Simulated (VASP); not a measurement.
Input:

```
CELL_PARAMETERS angstrom
      1.84129    -3.18922     0.00000
      1.84129     3.18922     0.00000
      0.00000     0.00000     5.54060
ATOMIC_POSITIONS crystal
  Mn 0.00000 0.00000 0.50000
  Mn 0.00000 0.00000 0.00000
  As 0.33333 0.66667 0.25000
  As 0.66667 0.33333 0.75000
```
Starting moments (μB, in the order of the record's atoms Mn Mn As As): 2.8 2.8 -0.1 -0.1.

Level of theory: PW91 GGA, VASP's PBE PAW potentials (set 64) (plane waves; VASP). Run with 520 eV cut-off, 10×10×6 Γ-centred mesh, first-order Methfessel-Paxton smearing of 0.10 eV, potentials Mn_pv As.

Problem. What does the run give for the cell moment, energy per atom (σ→0), pressure, band gap (on the k-mesh) with the smallest direct gap where there is one?

Solution. 
band gap (on the k-mesh): none (metal, semimetal or under 0.01 eV)
cell moment: 5.57 μB
energy per atom (σ→0): -7.006 eV/atom
pressure: -3.08 GPa

Problem. Give the moment on each site (PAW-sphere projection).

Solution. 
```
site  moment (μB)
----  -----------
Mn1          2.83
Mn2          2.83
As3         -0.11
As4         -0.11
```

Total energies compare only between runs with the same potentials, cut-off and functional.

The compound is MnAs in the NiAs type structure. This cell is one point of a volume scan, at 1.03 of the reference volume.
